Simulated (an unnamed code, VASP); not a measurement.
**W5Se (W(100), 5 layers, one monolayer of Se on hollow sites) in two plane-wave programs**

Aim: how closely do two programs agree when they are given the same cell, functional and k mesh? Of the first pair: The structure shown is the start of the unnamed-code relaxation below; VASP solves that cell, so the two are compared at the walk's first step.

Calculated with the unnamed code; plane waves, with VASP 6.6.1 beside it; PBE.

**1. Set-up**

The cell holds 6 atoms: 5 W and 1 Se. Cell: a = 3.160 Å, b = 3.160 Å, c = 25.320 Å, α = 90.0°, β = 90.0°, γ = 90.0°. Vacuum lies along c.

**2. The unnamed code: relaxation, PBE**

The unnamed code runs on its default PAW (the set named soft_2) files.

The two programs are compared at the cell with which this relaxation starts, whose forces are those of its first step.

The input, input.yaml:

```yaml
crystal:
  lattice:
    - [3.16, 0.0, 0.0]
    - [0.0, 3.16, 0.0]
    - [0.0, 0.0, 25.32]
  atoms:
    - { symbol: W, position: [0.0, 0.0, 0.3278041074] }
    - { symbol: W, position: [0.5, 0.5, 0.3902053712] }
    - { symbol: W, position: [0.0, 0.0, 0.4526066351] }
    - { symbol: W, position: [0.5, 0.5, 0.5150078989] }
    - { symbol: W, position: [0.0, 0.0, 0.5774091627] }
    - { symbol: Se, position: [0.5, 0.5, 0.6453534282] }
kpoints:
  mp_grid: { grid: [8, 8, 1] }
hamiltonian:
  xc: pbe
scf:
  occupations: { method: fermi_dirac, width: 0.1 }
  convergence: { dr2_threshold: 1.0e-08 }
efield:
  axis: 3
  dipole_correction: true
  ramp_position: 0.97
  ramp_width: 0.04
relax:
  f_tol: 0.01
  constraints: [{ sites: [0, 1, 2] }]
output:
  write_potential: true
  write_density: true
  volumetric_format: npy
```

Command:

```bash
dft run input.yaml --threads 4 --pin off --max-ram 8192MiB --backend cpu --events-out ev --progress --plain --runs-dir out
```

Numbers of over 12 decimals in the logs are rounded to 6 here.

Output:

```text
Engine: dft, x86_64-unknown-linux-gnu
Pseudopotentials: kind: paw
Pseudopotential: W, paw, valence charge 14, recommended cutoff 420 eV (normal), W.paw
Pseudopotential: Se, paw, valence charge 16, recommended cutoff 420 eV (normal), Se.paw
Functional definition: PBE
  parameter kappa = 0.804
  parameter beta = 0.066725
  exchange = pbe_x(kappa = kappa, mu = beta*pi^2/3)
  correlation = pbe_c(beta = beta)
Crystal: 6 atoms, lattice volume = 252.835 Å³
Basis set: ecut = 420 eV, 4957 PW (Γ), exchange–correlation on 48×48×360 points (8 copies of the dense FFT grid, shifted against one another)
Bands: 52, of which v1, the nominal top of the filled ones, is band 43 counted from 1 (42 counted from 0)
Symmetry: 8 space group operations
Space group: P4mm (ITA 99), of the structure as read, at distance tolerance 6.3e-5 Å
k-points: 15 of 64
Non-local potential: W, projectors of the file, l = 0: 3, l = 1: 2, l = 2: 2, l = 3: 1
Non-local potential: Se, projectors of the file, l = 0: 2, l = 1: 2, l = 2: 3, l = 3: 1
PAW form: soft (Blöchl's): semilocal exchange-correlation on the pseudo side does not see the compensation charge
PAW one-centre angular grid: W, 590 points (default); XC on 64 Gauss nodes
PAW one-centre angular grid: Se, 590 points (default); XC on 64 Gauss nodes
Initial density: superposition of atomic densities (neutral atoms: chi_scale 0, normalization atom), corrected by the library's trained network
Initial wavefunctions: pseudopotential atomic-orbital guess
Functional: x = pbe(κ = 0.804, μ = 0.219515), c = pbe(β = 0.066725)
SCF iter   1: F=—  HF=-57390.253547 eV  |F-HF|=—  |Δ(HF+E_count)|=         —  Δρ=5.84e-3  dr2=3.35e-1  ethr=1.77e-3  p=-0.008 e·Å  D=-5.48e-3 V/Å  ΔV_dip=0.14 eV  dr2_dipole=5.78e-2  V_vac-E_F(+/−)=4.40/4.26 eV  ⟨swp⟩=9.3  Hψ=3572  notcnv=0
efield: sawtooth ramp at fractional position 0.9700 (set: `efield.ramp_position`, or a place that a band, a saddle search or an elastic batch's reference lends), width 0.0400; the density the first Hamiltonian is built on has a dipole p = -0.008 e·Å; the dipole correction subtracts the counter field D = -5.48e-3 V/Å, which shifts the + side's vacuum level by +0.14 eV against the − side's; the planar-averaged density in the ramp window peaks in size at 2.4e-5 e/Å³
preconditioner: auto → LDOS  [metal: Δε(μ)=0.042 eV  Ē_g=5.371 eV  σ=0.100 eV  W_gap=0.10  n_scr=54 (ndim 8)  ℏωp=14.0 eV  f_vac=0.546  D(μ)=5.13/eV (n_scr^D=14)  β→1.0]
SCF iter   2: F=—  HF=-57390.237640 eV  |F-HF|=—  |Δ(HF+E_count)|=   1.59e-2  Δρ=3.02e-3  dr2=5.78e-2  ethr=3.89e-4  p=-0.011 e·Å  D=-7.95e-3 V/Å  ΔV_dip=0.20 eV  dr2_dipole=6.18e-5  V_vac-E_F(+/−)=4.48/4.28 eV  ⟨swp⟩=2.4  Hψ=1196  notcnv=0
SCF iter   3: F=—  HF=-57390.231472 eV  |F-HF|=—  |Δ(HF+E_count)|=   6.17e-3  Δρ=8.56e-4  dr2=4.47e-3  ethr=6.72e-5  p=-0.013 e·Å  D=-9.53e-3 V/Å  ΔV_dip=0.24 eV  dr2_dipole=2.44e-4  V_vac-E_F(+/−)=4.52/4.28 eV  ⟨swp⟩=2.0  Hψ=1119  notcnv=0
SCF iter   4: F=—  HF=-57390.231120 eV  |F-HF|=—  |Δ(HF+E_count)|=   3.52e-4  Δρ=2.13e-4  dr2=2.61e-4  ethr=5.20e-6  p=-0.013 e·Å  D=-9.60e-3 V/Å  ΔV_dip=0.24 eV  dr2_dipole=7.06e-5  V_vac-E_F(+/−)=4.52/4.28 eV  ⟨swp⟩=2.7  Hψ=1119  notcnv=0
SCF iter   5: F=—  HF=-57390.231160 eV  |F-HF|=—  |Δ(HF+E_count)|=   4.02e-5  Δρ=7.40e-5  dr2=1.57e-5  ethr=3.04e-7  p=-0.014 e·Å  D=-9.68e-3 V/Å  ΔV_dip=0.25 eV  dr2_dipole=2.01e-6  V_vac-E_F(+/−)=4.53/4.28 eV  ⟨swp⟩=2.2  Hψ=1074  notcnv=0
SCF iter   6: F=—  HF=-57390.231159 eV  |F-HF|=—  |Δ(HF+E_count)|=   9.28e-7  Δρ=2.43e-5  dr2=2.32e-6  ethr=1.83e-8  p=-0.013 e·Å  D=-9.65e-3 V/Å  ΔV_dip=0.24 eV  dr2_dipole=5.99e-7  V_vac-E_F(+/−)=4.53/4.28 eV  ⟨swp⟩=2.9  Hψ=1366  notcnv=0
SCF iter   7: F=—  HF=-57390.231252 eV  |F-HF|=—  |Δ(HF+E_count)|=   9.29e-5  Δρ=6.74e-6  dr2=4.39e-7  ethr=2.70e-9  p=-0.013 e·Å  D=-9.58e-3 V/Å  ΔV_dip=0.24 eV  dr2_dipole=1.17e-8  V_vac-E_F(+/−)=4.53/4.28 eV  ⟨swp⟩=2.3  Hψ=1114  notcnv=0
SCF iter   8: F=—  HF=-57390.231252 eV  |F-HF|=—  |Δ(HF+E_count)|=   2.01e-7  Δρ=2.40e-6  dr2=6.08e-8  ethr=5.11e-10  p=-0.013 e·Å  D=-9.55e-3 V/Å  ΔV_dip=0.24 eV  dr2_dipole=1.90e-9  V_vac-E_F(+/−)=4.53/4.28 eV  ⟨swp⟩=2.1  Hψ=1072  notcnv=0
SCF iter   9: F=-57390.231252 eV  HF=-57390.231252 eV  |F-HF|=1.07e-9  |Δ(HF+E_count)|=   3.16e-8  Δρ=7.19e-7  dr2=5.37e-9  ethr=1.16e-11  p=-0.013 e·Å  D=-9.52e-3 V/Å  ΔV_dip=0.24 eV  dr2_dipole=8.39e-12  V_vac-E_F(+/−)=4.53/4.29 eV  ⟨swp⟩=11.0  Hψ=5682  notcnv=0
SCF 1 converged in 9 iterations: F = -57390.231252 eV  dr2 = 5.37e-9
  greatest PAW one-centre occupation: 1.000 electrons in one spin orbital (limit 2), on the Se atom at site 5 (counted from 0), in its partial waves of l = 2
relax step   1: F+E_penalty+E_count = -57390.23125243 eV  Δ(F+E_penalty+E_count) = +0.000e0 eV  max|allowed force component| = 1.689e0 eV/Å  Δτ_max = 0.0000 Å  (9 SCF iters, accepted)
[...]
relax step   4: F+E_penalty+E_count = -57390.45001586 eV  Δ(F+E_penalty+E_count) = -3.527e-2 eV  max|allowed force component| = 4.369e-2 eV/Å  Δτ_max = 0.1056 Å  (8 SCF iters, accepted)
[...]
relax step   5: F+E_penalty+E_count = -57390.45008714 eV  Δ(F+E_penalty+E_count) = -7.128e-5 eV  max|allowed force component| = 7.001e-3 eV/Å  Δτ_max = 0.0031 Å  (5 SCF iters, accepted)
NSCF: frozen V_eff on 15 k-points
the band table was solved once a step of the walk had ended and its energy, with any forces and stress, was formed, with the checks that follow a solve (3692 applications of the Hamiltonian). They found nothing against the state; the energy, forces and stress were not computed again (output.eigenvalues in the input reference)
WARN: The input density's exchange-correlation potential varies sharply where the density is thin. Do not read a vacuum level from v_tot or v_xc, or from such a field of the output density. On a cell that repeats whose density bears no net charge and no dipole along the vacuum's axis use v_es (v_loc + v_h of the components); under efield.dipole_correction with no amplitude use v_es + v_field, which holds any external [...]
SCF converged after 5 iterations
Free energy (F): -57390.450087 eV
Harris-Foulkes:  -57390.450087 eV  (|F-HF|=5.16e-9)
Internal energy: -57390.281451 eV  (E = F + TS)
E sigma→0 (E₀):  -57390.365769 eV
Entropy (-TS):   -0.168636 eV (-28.106 meV/atom)
Fermi energy:    5.386293 eV
Dipole field:    D = -0.011229 V/Å  (p = -0.015690 e·Å, saw-weighted, corrected)
Work function:   Φ+ = 4.5437 eV   Φ− = 4.2594 eV
Levels:          The Fermi level and band energies are counted from a zero that moves with the ramp; work functions are not
--- Per-component energies (eV) ---
  E_band       = -2040.500606
  E_kinetic    = 2362.559681
  E_local      = -114978.586823  (includes V_loc(G=0)·N_el)
  E_nonlocal   = -588.439268
  E_hartree    = 56429.281450
  E_xc         = -1434.671517
  E_vxc        = -1286.625722  (∫ρ·V_xc dr)
  E_paw        = -44724.969094  (= ΣΔE_a)
  E_vpaw       = -407.907577  (= ΣTr[D̂ρ^β])
  E_aug_tail   = -0.000895  (compensation charges beyond the density's cutoff)
  E_efield     = 0.000088  (sawtooth field / dipole correction)
  E_vefield    = -0.069387  (∫n·V_field dr)
  E_ewald      = 45544.544926
  E_smearing   = -0.168636  (= −TS)
  E_closure    = 0.000000  (closes the sum)
  Σ components = -57390.450087   (vs F -57390.450087, Δ=0.00e0)
--- Forces (eV/Å), atoms counted from 1 ---
  atom   1  W      0.00000000    -0.00000000     1.44158669
  atom   2  W     -0.00000000     0.00000000    -1.78396628
  atom   3  W      0.00000000    -0.00000000     0.33974261
  atom   4  W      0.00000000    -0.00000000     0.00700112
  atom   5  W     -0.00000000    -0.00000000    -0.00442669
  atom   6  Se     0.00000000     0.00000000     0.00009288
  max |Σ_I F_I| component: 3.03e-5 eV/Å
--- Band table (eV; the first three rows and the last of 15) ---
  k-point 0: bands = [... 39 lower, 4.7237, 4.8037, 4.8037, 4.9609, 5.2115, 5.7047, 5.9327, 5.9327, ... 5 higher]
  k-point 1: bands = [... 39 lower, 4.7097, 4.8543, 4.9483, 4.9958, 5.3029, 5.4124, 6.1631, 6.2471, ... 5 higher]
  k-point 2: bands = [... 39 lower, 4.3918, 4.5484, 4.5571, 5.0999, 5.2529, 5.9104, 6.1769, 6.5006, ... 5 higher]
  k-point 14: bands = [... 39 lower, 4.8337, 4.8337, 6.0525, 7.2148, 7.3663, 7.5646, 7.5646, 8.0355, ... 5 higher]
--- Relaxed structure (5 steps of the walk, 5 accepted, 0 SCFs on fresh bases) ---
  F+E_penalty+E_count = -57390.45008714 eV   max|allowed force component| = 7.001e-3 eV/Å
  atoms:
    - { symbol: W, position: [0.0, 0.0, 0.327804] }
    - { symbol: W, position: [0.500000, 0.500000, 0.390205] }
    - { symbol: W, position: [0.0, 0.0, 0.452607] }
    - { symbol: W, position: [0.500000, 0.500000, 0.513654] }
    - { symbol: W, position: [3.3747564402076568e-18, 0, 0.579577] }
    - { symbol: Se, position: [0.500000, 0.500000, 0.637592] }
```

It took 32 s on 4 threads of Intel Xeon at 2.70GHz, shared host; peak memory 0.72 GiB.

In the SCF lines HF is the Harris–Foulkes energy and dr2 the Hartree energy of the density residual, in eV; the loop may stop once dr2 is under the threshold and the program's other checks hold. Hψ counts applications of the Hamiltonian.

**3. VASP: single point, PBE, start cell, pair 1**

The same cell, functional, mesh and smearing now go to VASP, with its own data sets.

Lines of VASP's logs that name or quote its potential files are left out.

The input, INCAR:

```
SYSTEM = W5Se
PREC = Accurate
ENCUT = 520
EDIFF = 1E-06
NELM = 120
ISMEAR = -1
SIGMA = 0.1
LREAL = .FALSE.
ALGO = Normal
GGA = PE
NBANDS = 24
LASPH = .TRUE.
LORBIT = 11
LWAVE = .FALSE.
LCHARG = .FALSE.
ISIF = 2
LDIPOL = .TRUE.
IDIPOL = 3
DIPOL = 0.5 0.5 0.484
LVHAR = .TRUE.
GGA_COMPAT = .FALSE.
NELMDL = -8
KPAR = 2
```

The input, POSCAR:

```
W5Se
1.0
    3.1600000000      0.0000000000      0.0000000000
    0.0000000000      3.1600000000      0.0000000000
    0.0000000000      0.0000000000     25.3200000000
W Se
5 1
Direct
    0.0000000000      0.0000000000      0.3278041074
    0.5000000000      0.5000000000      0.3902053712
    0.0000000000      0.0000000000      0.4526066351
    0.5000000000      0.5000000000      0.5150078989
    0.0000000000      0.0000000000      0.5774091627
    0.5000000000      0.5000000000      0.6453534360
```

The input, KPOINTS:

```
Automatic mesh
0
Gamma
8 8 1
0 0 0
```

The projector-augmented-wave data sets are W and Se (PBE family, release 64).

Command:

```bash
mpirun -np 2 vasp_std
```

Output:

```text
[banner, memory and clock lines left out]
running    2 mpi-ranks, on    1 nodes
 distrk:  each k-point on    1 cores,    2 groups
 distr:  one band on    1 cores,    1 groups

 POSCAR found type information on POSCAR W Se
 POSCAR found :  2 types and       6 ions
 LDA part: xc-table for (Slater+PW92), standard interpolation
 POSCAR, INCAR and KPOINTS ok, starting setup
 FFT: planning ... GRIDC
 FFT: planning ... GRID_SOFT
 FFT: planning ... GRID
 WAVECAR not read
 entering main loop
       N       E                     dE             d eps       ncg     rms          rms(c)
DAV:   1     0.200027833626E+03    0.20003E+03   -0.13603E+04   720   0.119E+03
DAV:   2    -0.458478644927E+02   -0.24588E+03   -0.23453E+03  1096   0.258E+02
DAV:   3    -0.689094129785E+02   -0.23062E+02   -0.22155E+02   944   0.745E+01
DAV:   4    -0.701060479770E+02   -0.11966E+01   -0.11710E+01  1080   0.167E+01
DAV:   5    -0.701660600478E+02   -0.60012E-01   -0.59836E-01  1144   0.336E+00
DAV:   6    -0.701679129835E+02   -0.18529E-02   -0.18514E-02  1208   0.488E-01
DAV:   7    -0.701679748020E+02   -0.61818E-04   -0.61794E-04  1160   0.759E-02
DAV:   8    -0.701679784141E+02   -0.36121E-05   -0.36109E-05  1064   0.135E-02    0.416E+01
DAV:   9    -0.712768486907E+02   -0.11089E+01   -0.58533E+01  1160   0.239E+01    0.233E+01
DAV:  10    -0.191942395764E+03   -0.12067E+03   -0.13794E+03  1344   0.140E+02    0.324E+01
DAV:  11    -0.821186355392E+02    0.10982E+03   -0.67572E+02  1264   0.843E+01    0.218E+01
DAV:  12    -0.696460350590E+02    0.12473E+02   -0.18947E+02  1200   0.613E+01    0.111E+01
DAV:  13    -0.660439800503E+02    0.36021E+01   -0.29748E+01  1168   0.214E+01    0.502E+00
DAV:  14    -0.659064998357E+02    0.13748E+00   -0.22847E+00  1104   0.748E+00    0.399E+00
[...]
DAV:  30    -0.656026497980E+02   -0.43624E-05   -0.10577E-06   672   0.323E-03    0.304E-03
DAV:  31    -0.656026539193E+02   -0.41213E-05   -0.38103E-07   600   0.282E-03    0.932E-04
DAV:  32    -0.656026584155E+02   -0.44962E-05   -0.39391E-07   616   0.235E-03    0.184E-03
DAV:  33    -0.656026608630E+02   -0.24475E-05   -0.20014E-07   536   0.200E-03    0.123E-03
DAV:  34    -0.656026619344E+02   -0.10714E-05   -0.21461E-07   496   0.185E-03    0.784E-04
DAV:  35    -0.656026631620E+02   -0.12276E-05   -0.99604E-08   512   0.102E-03    0.634E-04
DAV:  36    -0.656026644071E+02   -0.12450E-05   -0.84319E-08   480   0.981E-04    0.660E-04
DAV:  37    -0.656026645892E+02   -0.18215E-06   -0.26756E-08   456   0.707E-04
   1 F= -.65602665E+02 E0= -.65518849E+02  d E =-.167632E+00
```

OUTCAR, selected parts (step 3):

```text
ion  position               nearest neighbor table
   1  0.000  0.000  0.328-   2 2.74   2 2.74   2 2.74   2 2.74   3 3.16
   2  0.500  0.500  0.390-   1 2.74   1 2.74   1 2.74   1 2.74   3 2.74   3 2.74   3 2.74   3 2.74
                             4 3.16
   3  0.000  0.000  0.453-   4 2.74   4 2.74   4 2.74   4 2.74   2 2.74   2 2.74   2 2.74   2 2.74
                             5 3.16   1 3.16
   4  0.500  0.500  0.515-   5 2.74   5 2.74   5 2.74   5 2.74   3 2.74   3 2.74   3 2.74   3 2.74
                             2 3.16
   5  0.000  0.000  0.577-   4 2.74   4 2.74   4 2.74   4 2.74   6 2.82   6 2.82   6 2.82   6 2.82
                             3 3.16
   6  0.500  0.500  0.645-   5 2.82   5 2.82   5 2.82   5 2.82

  LATTYP: Found a simple tetragonal cell.
 ALAT       =     3.1600000000
 C/A-ratio  =     8.0126582278

 Subroutine GETGRP returns: Found  8 space group operations
 (whereof  8 operations were pure point group operations)

The static configuration has the point symmetry C_4v.

 Found     15 irreducible k-points:

   k-points           NKPTS =     15   k-points in BZ     NKDIM =     15   number of bands    NBANDS=     24

   dimension x,y,z NGX =    24 NGY =   24 NGZ =  192
   dimension x,y,z NGXF=    48 NGYF=   48 NGZF=  384

   ENCUT  =  520.0 eV  38.22 Ry    6.18 a.u.   5.88  5.88 47.08*2*pi/ulx,y,z

   NELECT =      36.0000    total number of electrons

 k-points in reciprocal lattice and weights: Automatic mesh
   0.00000000  0.00000000  0.00000000       0.016
   0.12500000  0.00000000  0.00000000       0.062
   0.25000000  0.00000000  0.00000000       0.062
   0.37500000  0.00000000  0.00000000       0.062
   0.50000000  0.00000000  0.00000000       0.031
   0.12500000  0.12500000  0.00000000       0.062
   0.25000000  0.12500000  0.00000000       0.125
   0.37500000  0.12500000  0.00000000       0.125
   0.50000000  0.12500000  0.00000000       0.062
[...]
0.50000000  0.37500000  0.00000000       0.062
   0.50000000  0.50000000  0.00000000       0.016

 dipolmoment           0.000000      0.000000      0.012394 electrons x Angstroem

 average (electrostatic) potential at core
       1 -45.3411       2 -45.2502       3 -45.4231       4 -45.2852       5 -45.6754
       6 -58.8943

 E-fermi :   0.2849

 k-point     1 :       0.0000    0.0000    0.0000
  band No.  band energies     occupation
    ...
     15      -0.5188      1.99935
     16      -0.2539      1.99090
     17      -0.2539      1.99090
     18      -0.2115      1.98613
     19       0.0485      1.82817
     20       0.5068      0.19617
     21       0.8200      0.00944
     22       0.8200      0.00944
     23       1.7342      0.00000
     24       1.9334      0.00000

 k-point     2 :       0.1250    0.0000    0.0000
  band No.  band energies     occupation
    ...
     16      -0.3232      1.99544
     17      -0.2671      1.99202
     18      -0.0222      1.91140
     19       0.2246      1.29288
     20       0.3541      0.66725
     21       1.0348      0.00111
     22       1.1586      0.00032
     23       1.6858      0.00000
     24       1.7847      0.00000

 k-point     3 :       0.2500    0.0000    0.0000
  band No.  band energies     occupation
    ...
     15      -0.9908      1.99999
     16      -0.5831      1.99966
     17      -0.5681      1.99961
     18       0.1288      1.65312
     19       0.2601      1.12358
     20       0.8575      0.00650
     21       1.0744      0.00075
     22       1.3307      0.00006
     23       1.6135      0.00000
     24       1.8044      0.00000

  Total       -5.0663207     -5.0663207     -6.0014994      0.0000000      0.0000000      0.0000000
  in kB      -32.1044619    -32.1044619    -38.0305390      0.0000000      0.0000000      0.0000000
  external PRESSURE =     -34.0798210 kB  Pullay stress =       0.0000000 kB

  energy-cutoff  :      520.00
  volume of cell :      252.84
      direct lattice vectors                 reciprocal lattice vectors
     3.160000000  0.000000000  0.000000000     0.316455696  0.000000000  0.000000000
     0.000000000  3.160000000  0.000000000     0.000000000  0.316455696  0.000000000
     0.000000000  0.000000000 25.320000000     0.000000000  0.000000000  0.039494471

 POSITION                                       TOTAL-FORCE (eV/Angst)
 -----------------------------------------------------------------------------------
      0.00000      0.00000      8.30000        -0.000000      0.000000      1.657527
      1.58000      1.58000      9.88000        -0.000000      0.000000     -1.606219
      0.00000      0.00000     11.46000        -0.000000      0.000000      0.295518
      1.58000      1.58000     13.04000        -0.000000     -0.000000     -0.315091
      0.00000      0.00000     14.62000         0.000000      0.000000      1.514128
      1.58000      1.58000     16.34035        -0.000000      0.000000     -1.545863
 -----------------------------------------------------------------------------------
    total drift:                                0.000000      0.000000      0.000094

  FREE ENERGIE OF THE ION-ELECTRON SYSTEM (eV)
  ---------------------------------------------------
  free  energy   TOTEN  =       -65.6026645892 eV

  energy  without entropy=      -65.4350326064  energy(sigma->0) =      -65.51884860

 vacuum level on the upper side and lower side of the slab         4.812         4.588

 total charge
# of ion       s       p       d       tot
------------------------------------------
    1        0.634   0.388   3.985   5.007
    2        0.684   0.685   4.162   5.532
    3        0.680   0.702   4.170   5.551
    4        0.682   0.692   4.189   5.563
    5        0.588   0.549   4.083   5.221
    6        1.499   2.185   0.054   3.738
--------------------------------------------------
tot          4.767   5.201  20.643  30.611

[... 3 further parts left out ...]
```

(Part 1 of 2 ends here.)

[Lines on the potential files, build, host, timing and source positions are cut from VASP's logs without a mark.]

[Logs are printed without paths, hosts, clocks, repeated set-up lines and the standing remarks that a program may print on its own settings, such as how far it seeks lower states.]

[Hosts, paths, dates, database ids (printed as entryN), source tags and the programs' standing remarks are cut or masked in the printed files.]

[VASP runs that did not converge can be left out without a line of their own.]
